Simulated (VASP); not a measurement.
# AlRh (Pm-3m) in VASP: notebook, part 2 of 2

VASP 6.6.1.

**4. Relaxation of cell and atoms, PBEsol**

Contents of INCAR:

```
SYSTEM = AlRh
ALGO = Normal
EDIFF = 1E-7
EDIFFG = -0.002
ENCUT = 500
GGA = PS
GGA_COMPAT = .FALSE.
IBRION = 2
ISIF = 3
ISMEAR = 0
LASPH = .TRUE.
LCHARG = .FALSE.
LREAL = .FALSE.
LWAVE = .FALSE.
NELM = 120
NELMIN = 4
NSW = 100
PREC = Accurate
SIGMA = 0.1
```

Contents of KPOINTS:

```
k-points
0
G
  14 14 14
  0 0 0
```

Contents of POSCAR:

```
AlRh
1.0
    2.9600000000      0.0000000000      0.0000000000
    0.0000000000      2.9600000000      0.0000000000
    0.0000000000      0.0000000000      2.9600000000
Rh Al
1 1
Direct
    0.0000000000      0.0000000000      0.0000000000
    0.5000000000      0.5000000000      0.5000000000
```

Potentials or basis: VASP PAW PBE potentials, release 64 (Rh_pv, Al).

The run is started by

```sh
$ cat potpaw_PBE.64/Rh_pv/POTCAR potpaw_PBE.64/Al/POTCAR > POTCAR
$ mpirun -np 1 vasp_std > vasp.out
```

OUTCAR:

```text
SYSTEM = AlRh
   EDIFF = 1E-7
   EDIFFG = -0.002
   ENCUT = 500
   GGA = PS
   IBRION = 2
   ISIF = 3
   ISMEAR = 0
   LASPH = .TRUE.
   LREAL = .FALSE.
   NELM = 120
   NELMIN = 4
   NSW = 100
   PREC = Accurate

 ion  position               nearest neighbor table
   1  0.000  0.000  0.000-   2 2.56   2 2.56   2 2.56   2 2.56   2 2.56   2 2.56   2 2.56   2 2.56

   2  0.500  0.500  0.500-   1 2.56   1 2.56   1 2.56   1 2.56   1 2.56   1 2.56   1 2.56   1 2.56

  LATTYP: Found a simple cubic cell.
 ALAT       =     2.9600000000

  Lattice vectors:

 A1 = (   2.9600000000,   0.0000000000,   0.0000000000)
 A2 = (   0.0000000000,   2.9600000000,   0.0000000000)
 A3 = (   0.0000000000,   0.0000000000,   2.9600000000)

Analysis of symmetry for initial positions (statically):
=====================================================================
 Subroutine PRICEL returns:
 Original cell was already a primitive cell.

 Routine SETGRP: Setting up the symmetry group for a
 simple cubic supercell.

 Subroutine GETGRP returns: Found 48 space group operations
 (whereof 48 operations were pure point group operations)
 out of a pool of 48 trial point group operations.

The static configuration has the point symmetry O_h .

Analysis of symmetry for dynamics (positions and initial velocities):
=====================================================================
 Subroutine PRICEL returns:
[... 229 lines left out ...]
--------------------------------------- Ionic step        3  -------------------------------------------

 number of electron      17.9999997 magnetization

 Free energy of the ion-electron system (eV)
  ---------------------------------------------------
  ext. energy  EPLUGINS =         0.00000000
  ---------------------------------------------------
  free energy    TOTEN  =       -14.41198735 eV

  energy without entropy =      -14.41065925  energy(sigma->0) =      -14.41132330

 E-fermi :  11.6434     XC(G=0): -12.7932

 val. band max:       11.5958398307   @ k =   0.5000   0.3571   0.0714
 cond. band min:      11.7300248774   @ k =   0.5000   0.2857   0.0000
 fundamental gap:      0.1341850467
 Fermi energy:        11.6434057059

 k-point     1 :       0.0000    0.0000    0.0000
  band No.  band energies     occupation
      1     -35.0700      2.00000
      2     -35.0700      2.00000
      3     -35.0700      2.00000
      4       0.7305      2.00000
      5       6.6034      2.00000
      6       6.6034      2.00000
      7       9.9168      2.00000
      8       9.9168      2.00000
      9       9.9168      2.00000
     10      16.6895      0.00000
     11      16.6895      0.00000
     12      16.6895      0.00000
     13      21.2438      0.00000
[... 354 lines left out ...]
  band No.  band energies     occupation
      1     -35.1873      2.00000
      2     -35.1175      2.00000
      3     -35.0547      2.00000
      4       3.5871      2.00000
      5       6.3623      2.00000
      6       7.5720      2.00000
      7       8.4465      2.00000
      8       8.7516      2.00000
      9       9.4780      2.00000
     10      12.5213      0.00000
     11      16.5064      0.00000
     12      19.4670      0.00000
     13      21.0773      0.00000

 [... further k-points ...]
[... 5 lines left out ...]
  --------------------------------------------------------------------------------------
  -------------------------------------------------------------------------------------
  Total       -0.0009909     -0.0009909     -0.0009909      0.0000000      0.0000000      0.0000000
  in kB       -0.0604561     -0.0604561     -0.0604561      0.0000000      0.0000000      0.0000000
  external PRESSURE =      -0.0604561 kB  Pullay stress =       0.0000000 kB
[... 17 lines left out ...]
  FREE ENERGIE OF THE ION-ELECTRON SYSTEM (eV)
  ---------------------------------------------------
  free  energy   TOTEN  =       -14.4119873478 eV

  energy  without entropy=      -14.4106592488  energy(sigma->0) =      -14.41132330

 reached required accuracy - stopping structural energy minimisation
```

OSZICAR:

```text
N       E                     dE             d eps       ncg     rms          rms(c)
DAV:   1     0.124983046989E+03    0.12498E+03   -0.10529E+04  3152   0.135E+03
DAV:   2    -0.127991929369E+02   -0.13778E+03   -0.13293E+03  3395   0.357E+02
DAV:   3    -0.150523846713E+02   -0.22532E+01   -0.22401E+01  3775   0.495E+01
[... 27 lines left out ...]
DAV:   5    -0.144119751190E+02   -0.31684E-04   -0.55638E-05  3925   0.685E-02    0.376E-02
DAV:   6    -0.144119866095E+02   -0.11491E-04   -0.90235E-06  3250   0.331E-02    0.717E-03
DAV:   7    -0.144119876084E+02   -0.99889E-06   -0.52293E-07  3661   0.825E-03    0.131E-03
DAV:   8    -0.144119873531E+02    0.25536E-06   -0.12115E-08  1630   0.148E-03    0.876E-05
DAV:   9    -0.144119873478E+02    0.52073E-08   -0.15666E-09  1605   0.481E-04
   3 F= -.14411987E+02 E0= -.14411323E+02  d E =-.270818E-02
```

Wall time 2.1 min (1 thread of AMD EPYC 7R43 (Zen 3), shared host); peak memory 0.14 GiB.

What came out:

| Property | Result |
| --- | --- |
| Free energy | -14.4120 eV |
| Relaxed volume | 13.13 Å³/atom |
| Relaxed cell | a = 2.972 Å, b = 2.972 Å, c = 2.972 Å, α = 90.00°, β = 90.00°, γ = 90.00° |
| Space group after relaxing (to 0.1 Å) | Pm-3m (No. 221) |
| Energy gained by relaxing | 1.4 meV/atom |
| Ionic steps | 3 |
| Pressure after relaxing | 0.0 GPa |
| Band gap on the k mesh | zero (bands 9 and 10 overlap by 2.55 eV) |

The path:
| step | energy change (eV) | largest force (eV/Å) | pressure (GPa) | volume (Å³) |
| --- | --- | --- | --- | --- |
| 1 | 0.0000 | 0.0000 | 2.72 | 25.93 |
| 2 | 0.0036 | 0.0000 | -3.91 | 26.77 |
| 3 | -0.0027 | 0.0000 | -0.01 | 26.26 |

Final structure:
```
Rh Al
1.0
     2.97232    0.00000    0.00000
     0.00000    2.97232    0.00000
     0.00000    0.00000    2.97232
Rh Al
1 1
Direct
  0.00000 0.00000 0.00000
  0.50000 0.50000 0.50000
```

Levels at points of the mesh, in eV from the Fermi level:
| k point | band 7 | band 8 | band 9 | band 10 | band 11 | band 12 |
| --- | --- | --- | --- | --- | --- | --- |
| (0.00, 0.00, 0.00) | -1.73 | -1.73 | -1.73 | 5.05 | 5.05 | 5.05 |
| (0.50, 0.00, 0.00) | -3.25 | -3.25 | -1.51 | 0.28 | 6.64 | 9.95 |
| (0.50, 0.50, 0.00) | -2.89 | -2.58 | -2.58 | -0.55 | 3.46 | 4.46 |
| (0.50, 0.50, 0.50) | -0.48 | -0.48 | 1.80 | 2.81 | 2.81 | 2.81 |

Caveat: the PAW data sets were made with another functional, which shifts forces and pressure a little.

**5. Overview**

| task | cell | k mesh | gap on the mesh (eV) | pressure (GPa) |
| --- | --- | --- | --- | --- |
| single point | a = 2.960 Å, 2 atoms | 6 × 6 × 6 | none | 3.0 |
| single point | a = 2.972 Å, 2 atoms | 14 × 14 × 14 | none | 0.2 |
| relaxation of cell and atoms | relaxed from a = 2.960 Å, 2 atoms | 14 × 14 × 14 | none | 0.0 |

Alike in all rows: level PBEsol; potentials or basis VASP PAW PBE potentials, release 64 (Rh_pv, Al); no spin polarisation; cutoff (eV) 500; smearing gaussian 0.1 eV.

Caveats: the PAW data sets were made with another functional, which shifts forces and pressure a little.

Absolute energies hang on the potentials; compare differences alone.
